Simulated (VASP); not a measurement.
A 63-atom supercell of Ge (diamond) holds P on the Ge site with a neighbouring Ge vacancy in charge state +0. It is relaxed twice, with the total moment held at 1 and at 3 μB. Method: PBE GGA, VASP's PBE PAW potentials (set 64) (plane waves; VASP 6.6.1). Run with PREC = Normal, LREAL = Auto, ISYM = 0, EDIFF = 1E-5, 400 eV cut-off, 1×1×1 Γ-centred mesh, Gaussian smearing of 0.050 eV, potentials Ge P.

The supercell is sampled at Γ alone, which is coarse: total energies, pressure and levels can be off, energies of defects by several tenths of an eV.

### Question
Which spin state lies lower, and by how much?

### Answer
The state with 1 μB lies lower, by 0.35 eV.

The cell is a supercell with a defect, built from Ge (diamond).
